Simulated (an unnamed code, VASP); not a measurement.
**Sr (Sr(110)): VASP beside the unnamed code**

Wanted: the spread between two codes on one cell, functional and k mesh.

Calculated with the unnamed code; plane waves, with VASP 6.6.1 beside it; single point at PBEsol, single point at PBE and single point at RPBE.

### 1. The starting structure

The cell holds 7 atoms: 7 Sr. Its edges and angles: a = 6.080 Å, b = 4.299 Å, c = 20.898 Å, α = 90.0°, β = 90.0°, γ = 90.0°. Vacuum lies along c.

### 2. The unnamed code: single point, PBEsol

The unnamed code runs on its default PAW (the set named soft_2) files.

With cell and atoms fixed, the geometry can't cause a difference; cores, projectors, grids and the points listed under the comparison can.

File input.yaml:

```yaml
crystal:
  lattice:
    - [6.08, 0.0, 0.0]
    - [0.0, 4.2992092296, 0.0]
    - [0.0, 0.0, 20.8976276888]
  atoms:
    - { symbol: Sr, position: [0.0, 0.0, 0.1914092862] }
    - { symbol: Sr, position: [0.5, 0.5, 0.2942728575] }
    - { symbol: Sr, position: [0.0, 0.0, 0.3971364287] }
    - { symbol: Sr, position: [0.5, 0.5, 0.5] }
    - { symbol: Sr, position: [0.0, 0.0, 0.6028635713] }
    - { symbol: Sr, position: [0.5, 0.5, 0.7057271425] }
    - { symbol: Sr, position: [0.0, 0.0, 0.8085907138] }
hamiltonian:
  xc: pbesol
  pseudopotentials: { kind: paw }
kpoints:
  mp_grid: { grid: [4, 6, 1] }
scf:
  occupations: { method: methfessel_paxton, width: 0.1 }
  n_extra_bands: 5
efield:
  axis: 3
  dipole_correction: true
  ramp_width: 0.04
output:
  forces: true
  eigenvalues: true
```

Launch:

```console
$ dft run input.yaml --threads 4 --pin off --max-ram 9216MiB --backend cpu --events-out ev --progress --plain --runs-dir out
```

Numbers of over 12 decimals in the logs are rounded to 6 here.

The log of the run:

```text
scf.n_extra_bands = 5 over 35 filled bands (N_el = 70.0): the run solves 40 bands
Engine: dft, aarch64-unknown-linux-gnu
Pseudopotentials: kind: paw
Pseudopotential: Sr, paw, valence charge 10, recommended cutoff 420 eV (normal), Sr.paw
Functional definition: PBEsol
  exchange = pbesol_x
  correlation = pbesol_c
Crystal: 7 atoms, lattice volume = 546.247 Å³
Basis set: ecut = 420 eV, 10707 PW (Γ), exchange–correlation on 90×60×288 points (8 copies of the dense FFT grid, shifted against one another)
Bands: 40, of which v1, the nominal top of the filled ones, is band 35 counted from 1 (34 counted from 0)
Symmetry: 4 space group operations
k-points: 12 of 24
Non-local potential: Sr, projectors of the file, l = 0: 3, l = 1: 2, l = 2: 2
PAW form: soft (Blöchl's): semilocal exchange-correlation on the pseudo side does not see the compensation charge
PAW frozen core: Sr, regenerated for the run's functional, and the local potential with it (the file was generated under x = pbe(κ = 0.804, μ = 0.219515), c = pbe(β = 0.066725))
PAW one-centre angular grid: Sr, 110 points (default); XC on 64 Gauss nodes
Initial density: superposition of atomic densities (neutral atoms: chi_scale 0, normalization atom), corrected by the library's trained network
Initial wavefunctions: pseudopotential atomic-orbital guess
Functional: x = pbesol(κ = 0.804, μ = 0.123457), c = pbesol(β = 0.046)
SCF iter   1: F=—  HF=-24444.056158 eV  |F-HF|=—  |Δ(HF+E_count)|=         —  Δρ=3.06e-3  dr2=3.02e0  ethr=1.77e-3  p=0.000 e·Å  D=2.22e-14 V/Å  ΔV_dip=-0.00 eV  dr2_dipole=5.21e-6  V_vac-E_F(+/−)=2.23/2.25 eV  ⟨swp⟩=16.2  Hψ=2753  notcnv=0
efield: sawtooth ramp at fractional position 0.9800 (placed from the atoms, in the widest stretch of the axis that holds none; the zero of the levels goes with the place), width 0.0400; the density the first Hamiltonian is built on has a dipole p = 0.000 e·Å; the dipole correction subtracts the counter field D = 2.22e-14 V/Å, which shifts the + side's vacuum level by -0.00 eV against the − side's; the planar-averaged density in the ramp window peaks in size at 2.3e-3 e/Å³
preconditioner: auto → LDOS  [metal: Δε(μ)=0.004 eV  Ē_g=1.569 eV  σ=0.100 eV  W_gap=0.03  n_scr=72 (ndim 8)  ℏωp=5.9 eV  f_vac=0.200  D(μ)=13.91/eV (n_scr^D=96)  β→1.0]
SCF iter   2: F=—  HF=-24443.945950 eV  |F-HF|=—  |Δ(HF+E_count)|=   1.10e-1  S|Δr|=    0.00e0  Δρ=1.13e-3  dr2=1.24e-1  ethr=1.77e-3  p=0.000 e·Å  D=1.07e-5 V/Å  ΔV_dip=-0.00 eV  dr2_dipole=4.72e-6  V_vac-E_F(+/−)=2.42/2.45 eV  ⟨swp⟩=2.1  Hψ=600  notcnv=0
SCF iter   3: F=—  HF=-24443.947215 eV  |F-HF|=—  |Δ(HF+E_count)|=   1.26e-3  S|Δr|=    0.00e0  Δρ=6.69e-4  dr2=2.43e-2  ethr=1.78e-4  p=0.000 e·Å  D=7.21e-6 V/Å  ΔV_dip=-0.00 eV  dr2_dipole=7.67e-8  V_vac-E_F(+/−)=2.51/2.53 eV  ⟨swp⟩=2.7  Hψ=561  notcnv=0
SCF iter   4: F=—  HF=-24443.947681 eV  |F-HF|=—  |Δ(HF+E_count)|=   4.66e-4  S|Δr|=    0.00e0  Δρ=2.95e-4  dr2=1.97e-3  ethr=3.48e-5  p=0.000 e·Å  D=6.02e-6 V/Å  ΔV_dip=-0.00 eV  dr2_dipole=3.35e-8  V_vac-E_F(+/−)=2.55/2.57 eV  ⟨swp⟩=2.8  Hψ=734  notcnv=0
SCF iter   5: F=—  HF=-24443.947763 eV  |F-HF|=—  |Δ(HF+E_count)|=   8.23e-5  S|Δr|=    0.00e0  Δρ=9.75e-5  dr2=5.55e-4  ethr=2.81e-6  p=0.000 e·Å  D=2.87e-6 V/Å  ΔV_dip=-0.00 eV  dr2_dipole=8.33e-9  V_vac-E_F(+/−)=2.57/2.60 eV  ⟨swp⟩=2.0  Hψ=754  notcnv=0
SCF iter   6: F=—  HF=-24443.947813 eV  |F-HF|=—  |Δ(HF+E_count)|=   4.93e-5  S|Δr|=    0.00e0  Δρ=4.84e-5  dr2=7.96e-5  ethr=7.93e-7  p=0.000 e·Å  D=1.34e-6 V/Å  ΔV_dip=-0.00 eV  dr2_dipole=5.71e-9  V_vac-E_F(+/−)=2.59/2.61 eV  ⟨swp⟩=2.0  Hψ=540  notcnv=0
SCF iter   7: F=—  HF=-24443.947852 eV  |F-HF|=—  |Δ(HF+E_count)|=   3.91e-5  S|Δr|=    0.00e0  Δρ=1.82e-5  dr2=8.21e-6  ethr=1.14e-7  p=0.000 e·Å  D=4.04e-7 V/Å  ΔV_dip=-0.00 eV  dr2_dipole=4.25e-9  V_vac-E_F(+/−)=2.59/2.62 eV  ⟨swp⟩=2.9  Hψ=611  notcnv=0
SCF iter   8: F=—  HF=-24443.947854 eV  |F-HF|=—  |Δ(HF+E_count)|=   2.11e-6  S|Δr|=    0.00e0  Δρ=7.00e-6  dr2=1.18e-6  ethr=1.17e-8  p=0.000 e·Å  D=6.90e-8 V/Å  ΔV_dip=-0.00 eV  dr2_dipole=2.08e-10  V_vac-E_F(+/−)=2.60/2.62 eV  ⟨swp⟩=2.8  Hψ=865  notcnv=0
SCF iter   9: F=-24443.947854 eV  HF=-24443.947854 eV  |F-HF|=5.13e-10  |Δ(HF+E_count)|=   1.51e-7  S|Δr|=    0.00e0  Δρ=2.57e-6  dr2=6.72e-8  ethr=1.43e-10  p=-0.000 e·Å  D=-1.38e-8 V/Å  ΔV_dip=0.00 eV  dr2_dipole=3.22e-11  V_vac-E_F(+/−)=2.60/2.62 eV  ⟨swp⟩=12.8  Hψ=2983  notcnv=0
WARN: efield: at this solve's end the planar-averaged density reaches 2.60e-3 e/Å³ inside the ramp window [0.9321, 0.0679] (bound 1e-5 e/Å³); the window's nearer edge stands 2.58 Å from this solve's nearest atom along the axis. Its work functions, free energy, forces, stress, dipole, levels and responses can be off, and this figure does not tell by how much. The cell may have no vacuum along `efield.axis`. A short vacuum, a low `basis.ecutwfc` or `basis.ecutrho_ratio` and negative occupations (`scf.occupations.method`) can put density there. See the manual's quickstart, § The vacuum guard
SCF 1 converged in 9 iterations: F = -24443.947854 eV  dr2 = 6.72e-8
  greatest PAW one-centre occupation: 0.988 electrons in one spin orbital (limit 2), on the Sr atom at site 6 (counted from 0), in its partial waves of l = 0
SCF converged after 9 iterations
Stability not checked: this state was not tested for a lower state beside it, because cold or Methfessel-Paxton smearing, or corrected tetrahedra, fill the levels in a way that the test cannot read (fill_not_monotonic; see scf.lower_state_search)
Free energy (F): -24443.947854 eV
Harris-Foulkes:  -24443.947854 eV  (|F-HF|=5.13e-10)
Internal energy: -24443.934283 eV  (E = F + TS)
E sigma→0 (E₀):  -24443.944461 eV
Entropy (-TS):   -0.013571 eV (-1.939 meV/atom)
Fermi energy:    2.861115 eV
Dipole field:    D = -0.000005 V/Å  (p = -0.000014 e·Å, saw-weighted, corrected)
Work function:   Φ+ = 2.5967 eV (in doubt: plateau slope 3.9e-1 eV/Å)   Φ− = 2.6245 eV (in doubt: plateau slope 3.1e-1 eV/Å)
Levels:          The Fermi level and band energies are counted from a zero that moves with the ramp; work functions are not
Vacuum region:   at the solve's end the planar-averaged density reaches 2.60e-3 e/Å³ inside the ramp window [0.9321, 0.0679] (bound 1e-5 e/Å³)
--- Per-component energies (eV) ---
  E_band       = -1118.738526
  E_kinetic    = 1683.887411
  E_local      = -10284.024307  (includes V_loc(G=0)·N_el)
  E_nonlocal   = 1430.726245
  E_hartree    = 3723.872182
  E_xc         = -1182.325654
  E_vxc        = -1104.894190  (∫ρ·V_xc dr)
  E_paw        = -18512.058825  (= ΣΔE_a)
  E_vpaw       = -292.179465  (= ΣTr[D̂ρ^β])
  E_aug_tail   = -0.000010  (compensation charges beyond the density's cutoff)
  E_efield     = 0.000000  (sawtooth field / dipole correction)
  E_vefield    = 0.000000  (∫n·V_field dr)
  E_ewald      = -1304.951758
  E_core_change = 0.940432  (= ΣΔE_core)
  E_smearing   = -0.013571  (= −TS)
  E_closure    = 0.000000  (closes the sum)
  Σ components = -24443.947854   (vs F -24443.947854, Δ=0.00e0)
--- Forces (eV/Å), atoms counted from 1 ---
  atom   1  Sr     0.00000000     0.00000000     0.13921274
  atom   2  Sr     0.00000000     0.00000000     0.05444639
  atom   3  Sr     0.00000000     0.00000000    -0.06930974
  atom   4  Sr     0.00000000     0.00000000    -0.00000080
  atom   5  Sr     0.00000000     0.00000000     0.06931046
  atom   6  Sr     0.00000000     0.00000000    -0.05444520
  atom   7  Sr     0.00000000     0.00000000    -0.13921169
  max |Σ_I F_I| component: 2.15e-6 eV/Å
--- Band table (eV; the first three rows and the last of 12) ---
  k-point 0: bands = [... 31 lower, 1.3108, 2.0850, 2.3846, 2.7481, 2.8734, 3.1304, 3.2908, 3.5484, ... 1 higher]
  k-point 1: bands = [... 31 lower, 1.5487, 2.2930, 2.6165, 2.8922, 3.0904, 3.2132, 3.3806, 3.5268, ... 1 higher]
  k-point 2: bands = [... 31 lower, 2.0802, 2.5897, 2.7318, 2.8273, 3.2387, 3.3262, 3.3564, 3.3691, ... 1 higher]
  k-point 11: bands = [... 31 lower, 2.4148, 2.8437, 2.8638, 2.8755, 2.8842, 2.8944, 2.9249, 3.0242, ... 1 higher]
```

Wall time 6.6 s (4 threads of Arm Neoverse V1, shared host); peak memory 0.82 GiB; 25 s of CPU time.

(Part 1 of 3 ends here.)

[Lines on the potential files, build, host, timing and source positions are cut from VASP's logs without a mark.]

[Logs are printed without paths, hosts, clocks, repeated set-up lines and the standing remarks that a program may print on its own settings, such as how far it seeks lower states.]

[Hosts, paths, dates, database ids (printed as entryN), source tags and the programs' standing remarks are cut or masked in the printed files.]
